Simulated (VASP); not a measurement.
Set up this calculation in VASP 6.6.1, as the native input.

| Quantity | Value |
| --- | --- |
| Task | single point |
| Functional | PBE |
| Potentials or basis | VASP PAW PBE potentials, release 64 (Ru_pv, Y_sv) |
| Cutoff | 520 eV |
| k mesh | 4 × 4 × 4, shifted |
| Occupations | fermi-dirac, width 0.1 eV |
| Spin | no spin polarisation |
| Dipole correction | no |
| Further INCAR settings | ALGO = Fast; EDIFF = 1e-07; NBANDS = 50 |

The structure of YRu5 lies in POSCAR:

```
YRu5
1.0
    5.3326480000      0.0062610000      0.0169620000
   -2.6609020000      4.6056510000     -0.0276770000
    0.0136530000     -0.0178420000      4.3022440000
Ru Y
5 1
Direct
    0.3277740000      0.6613160000      0.9863380000
    0.6718610000      0.3369830000      0.9726630000
    0.4697800000      0.9973080000      0.4614900000
    0.5075440000      0.5144230000      0.5378780000
    0.9956490000      0.5167840000      0.4582740000
    0.9633580000      0.9995240000      0.0031010000
```

The cell was built by a generator and needn't be a form met in nature.

These files were run (other wordings do the same):

INCAR

```
ALGO = Fast
EDIFF = 1E-7
ENCUT = 520
GGA = PE
ISIF = 2
ISMEAR = -1
LASPH = T
LCHARG = F
LREAL = F
LWAVE = F
NBANDS = 50
NELM = 100
PREC = Accurate
SIGMA = 0.1
```

KPOINTS

```
Automatic mesh
0
Gamma
  4 4 4
  0.5 0 0.5
```

Potentials or basis: VASP PAW PBE potentials, release 64 (Ru_pv, Y_sv).

Command:

```bash
$ cat potpaw_PBE.64/Ru_pv/POTCAR potpaw_PBE.64/Y_sv/POTCAR > POTCAR
$ mpirun -np 1 vasp_std > vasp.out
```

Results of the run:

- Pressure: -4.6 GPa
- Largest force: 1.269 eV/Å
- Band gap on the k mesh: none (metal or under the smearing width)

Caveat: the k mesh is coarse (spacing up to 0.37 Å⁻¹), so the values aren't converged; forces of over 1 eV/Å show positions far from the minimum, so gaps and moduli don't describe the material at rest.

Run time: 4.2 min on 1 thread of Intel(R) Xeon(R) Platinum 8259CL CPU @ 2.50GHz (Skylake/Cascade Lake) (shared host), peak memory 0.32 GiB.
